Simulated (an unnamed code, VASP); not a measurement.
# TiO2 in two plane-wave programs, part 3 of 3

Aim: how closely do two programs agree when they are given the same cell, functional and k mesh? The cell is taken from a series of runs on this material, whose earlier steps may have relaxed, scaled, displaced or heated it; both programs get it as it stands.

VASP 6.6.1 and the unnamed code.

So far: VASP: zone-centre phonons, PBE, pair 1; the unnamed code: zone-centre phonons, PBE, pair 1; Side by side; VASP: zone-centre phonons, PBE, pair 2; the unnamed code: zone-centre phonons, PBE, pair 2; Comparison.

**8. VASP: zone-centre phonons, PBE, pair 3**

Level of this step: PBE, no spin polarisation; plane waves and PAW (Ti_sv, O) (VASP).

Second derivatives magnify differences that forces hide, and they need a tight electronic threshold.

Input file INCAR:

```
SYSTEM = TiO2
PREC = Accurate
ENCUT = 600
EDIFF = 1E-08
NELM = 120
ISMEAR = 0
SIGMA = 0.01
LREAL = .FALSE.
ALGO = Normal
GGA = PE
NBANDS = 18
LASPH = .TRUE.
LORBIT = 11
LWAVE = .FALSE.
LCHARG = .FALSE.
ISIF = 2
IBRION = 8
GGA_COMPAT = .FALSE.
EFERMI = MIDGAP
NELMDL = -8
KPAR = 2
```

Input file POSCAR:

```
TiO2
1.0
    2.9969163761      0.0000000000      0.0000000000
   -1.4984581880      2.5954057148      0.0000000000
    0.0000000000      0.0000000000     28.7000000000
Ti O
1 2
Direct
    0.3333333333      0.6666666667      0.3484320557
    0.6666666666      0.3333333334      0.3872606638
    0.6666666666      0.3333333334      0.3096034475
```

Input file KPOINTS:

```
Automatic mesh
0
Gamma
12 12 1
0 0 0
```

The projector-augmented-wave data sets are Ti_sv and O (PBE family, release 64).

On the command line:

```
$ mpirun -np 2 vasp_std
```

Numbers of over 12 decimals in the logs are rounded to 6 here.

What it wrote:

```text
[... set-up lines as in an earlier step ...]
 entering main loop
       N       E                     dE             d eps       ncg     rms          rms(c)
DAV:   1     0.232333333946E+03    0.23233E+03   -0.12246E+04   836   0.117E+03
DAV:   2     0.693567917572E+01   -0.22540E+03   -0.21890E+03   916   0.296E+02
DAV:   3    -0.322940016510E+02   -0.39230E+02   -0.38872E+02  1054   0.124E+02
DAV:   4    -0.337734662557E+02   -0.14795E+01   -0.14770E+01   976   0.241E+01
[...]
DAV:  31    -0.249946218059E+02   -0.49570E-07   -0.92576E-10   452   0.292E-04    0.378E-05
DAV:  32    -0.249946218265E+02   -0.20579E-07   -0.35670E-10   488   0.136E-04    0.284E-05
DAV:  33    -0.249946218342E+02   -0.76579E-08    0.16930E-10   442   0.683E-05
   1 F= -.24994622E+02 E0= -.24994622E+02  d E =0.000000E+00
 Linear response reoptimize wavefunctions to high precision
DAV:   1    -0.249946218367E+02   -0.25202E-08    0.17274E-10   480   0.634E-05
DAV:   2    -0.249946218367E+02   -0.38199E-10    0.21858E-10   428   0.191E-05
 Linear response DOF=           4
 Linear response progress:
[...]
RMM:  14    -0.358528842588E+00   -0.35186E-07    0.25416E-08  6916   0.343E-04    0.143E-05
RMM:  15    -0.358528810307E+00    0.32282E-07   -0.41254E-08  6718   0.193E-04    0.809E-06
RMM:  16    -0.358528802175E+00    0.81317E-08    0.23386E-09  6765   0.116E-04    0.192E-06
 first order change of Fermi-energy  -0.97775E-04
 force on displaced ion       2 direction 1 :   1.811   0.010   0.005
 Linear response progress:
  Degree of freedom:   4/  4
       N       E                     dE             d eps       ncg     rms          rms(c)
RMM:   1    -0.418341721481E+00   -0.41834E+00    0.13537E-01  1451   0.368E+00
RMM:   2    -0.403352311387E+00    0.14989E-01   -0.15444E-02  1326   0.852E-01    0.244E-01
RMM:   3    -0.404285940940E+00   -0.93363E-03   -0.20203E-03  1329   0.281E-01    0.148E-01
RMM:   4    -0.404866410111E+00   -0.58047E-03   -0.12418E-03  1282   0.252E-01    0.134E-01
[...]
RMM:  23    -0.405134897144E+00    0.14702E-07    0.66553E-09  1451   0.600E-05    0.137E-05
RMM:  24    -0.405134878223E+00    0.18921E-07    0.15033E-07  1483   0.401E-05    0.184E-06
RMM:  25    -0.405134874244E+00    0.39797E-08   -0.26930E-08  1576   0.246E-05    0.581E-06
 first order change of Fermi-energy  -0.22481E+01
 force on displaced ion       2 direction 3 :  -0.000  -0.000 -19.636
 Linear response finished
```

OUTCAR, selected parts (step 8):

```text
  Total       -3.9509428     -3.9509428      0.0409229     -0.0000000      0.0000000      0.0000000
  in kB      -28.3562988    -28.3562988      0.2937073     -0.0000000      0.0000000      0.0000000
  external PRESSURE =     -18.8062967 kB  Pullay stress =       0.0000000 kB

 POSITION                                       TOTAL-FORCE (eV/Angst)
 -----------------------------------------------------------------------------------
     -0.00000      1.73027     10.00000         0.000000     -0.000000      0.000000
      1.49846      0.86514     11.11438        -0.000000      0.000000      0.054415
      1.49846      0.86514      8.88562        -0.000000      0.000000     -0.054415
 -----------------------------------------------------------------------------------
    total drift:                                0.000001     -0.000001     -0.000089

[... 1 part as in an earlier step ...]

[... 1 further part left out ...]
```

**9. The unnamed code: zone-centre phonons, PBE, pair 3**

The same cell, functional and mesh now go to the unnamed code, which takes its cutoff from its data sets.

The cell is taken from a series of runs on this material, whose earlier steps may have relaxed, scaled, displaced or heated it; both programs get it as it stands.

Input file input.yaml:

```yaml
crystal:
  lattice:
    - [2.9969163761, 0.0, 0.0]
    - [-1.498458188, 2.5954057148, 0.0]
    - [0.0, 0.0, 28.7]
  atoms:
    - { symbol: Ti, position: [0.3333333333, 0.6666666667, 0.3484320557] }
    - { symbol: O, position: [0.6666666667, 0.3333333333, 0.3872606639] }
    - { symbol: O, position: [0.6666666667, 0.3333333333, 0.3096034476] }
  periodic: [true, true, false]
kpoints:
  mp_grid: { grid: [12, 12, 1] }
hamiltonian:
  xc: pbe
  pseudopotentials: { kind: paw, paw: { folder: soft_1 } }
scf:
  occupations: { method: fixed }
output:
  eigenvalues: true
phonons:
  method: dfpt
```

On the command line:

```
$ dft run input.yaml --threads 4 --pin off --max-ram 16384MiB --backend cpu --events-out ev --progress --plain --runs-dir out
```

What it wrote:

```text
[...]
Crystal: 3 atoms, lattice volume = 223.235 Å³
Basis set: ecut = 420 eV, 4223 PW (Γ), exchange–correlation on 48×48×384 points (8 copies of the dense FFT grid, shifted against one another)
Bands: 16, of which v1, the nominal top of the filled ones, is band 12 counted from 1 (11 counted from 0)
Symmetry: 12 space group operations
[...]
k-point 2: bands = [... 8 lower, -11.0729, -10.4313, -10.3366, -8.2445, -6.1340, -4.7740, -4.6088, -4.3291]
  k-point 42: bands = [... 8 lower, -11.3577, -10.6985, -10.2981, -8.4074, -7.2786, -5.4245, -4.3709, -4.3264]
[...]
ASR residual: 2.479e-4 → 0.000e0 eV/Å²; symmetrization residual: 5.197e-6 eV/Å²
[...]
ASR residual per site (eV/Å²): 4.00e-5 2.48e-4 1.39e-4
  Γ frequencies (cm⁻¹): -367.22 -367.22 0.00 0.00 0.00 337.42 337.42 532.50 706.87
[...]
[key lines of the parts left out:]
SCF converged after 16 iterations
Free energy (F): -3636.804095 eV
Fermi energy:    -8.219748 eV
```

Elapsed: 60 s, on 4 threads of Arm Neoverse N1, shared host; peak memory 0.94 GiB.

**10. Differences**

Compared:

```csv
quantity,unnamed code,VASP,difference
"optical mode 1 to 2 (imaginary, printed as negative) (cm⁻¹)",-367.2,-364.1,-3.1
optical mode 3 to 4 (cm⁻¹),337.4,344.5,-2.05 %
optical mode 5 (cm⁻¹),532.5,529.1,+0.64 %
optical mode 6 (cm⁻¹),706.9,706.9,+0.00 %
```

Modes are paired by rising frequency, not by their patterns, so a pair may set unlike modes beside each other; they are those without the splitting of longitudinal modes. Where the cell holds vacuum, a pressure given here is an average over it and none of the material.

**11. Results**

| Item | Value |
| --- | --- |
| r.m.s. difference of the optical zone-centre modes, each program's sorted by frequency (zone-centre phonons, PBE, pair 1) | 3.7 cm⁻¹ |
| difference in optical mode 4 (zone-centre phonons, PBE, pair 1) | -1.7 % |
| r.m.s. difference of the optical zone-centre modes, each program's sorted by frequency (zone-centre phonons, PBE, pair 2) | 4.2 cm⁻¹ |
| difference in optical mode 3 to 4 (zone-centre phonons, PBE, pair 2) | -1.8 % |
| r.m.s. difference of the optical zone-centre modes, each program's sorted by frequency (zone-centre phonons, PBE, pair 3) | 4.7 cm⁻¹ |
| difference in optical mode 3 to 4 (zone-centre phonons, PBE, pair 3) | -2.1 % |

The r.m.s. difference of the optical zone-centre modes, each program's sorted by frequency is 3.7 cm⁻¹ (zone-centre phonons, PBE, pair 1). Among the rows given in per cent, the largest difference of the zone-centre phonons, PBE, pair 1 pair is in optical mode 4, -1.7 %. Among the rows given in per cent, the largest difference of the zone-centre phonons, PBE, pair 2 pair is in optical mode 3 to 4, -1.8 %. Among the rows given in per cent, the largest difference of the zone-centre phonons, PBE, pair 3 pair is in optical mode 3 to 4, -2.1 %. How closely two codes agree says nothing of how well the functional describes the real material.

[Lines on the potential files, build, host, timing and source positions are cut from VASP's logs without a mark.]

[Logs are printed without paths, hosts, clocks, repeated set-up lines and the standing remarks that a program may print on its own settings, such as how far it seeks lower states.]

[Hosts, paths, dates, database ids (printed as entryN), source tags and the programs' standing remarks are cut or masked in the printed files.]

[VASP runs that did not converge can be left out without a line of their own.]
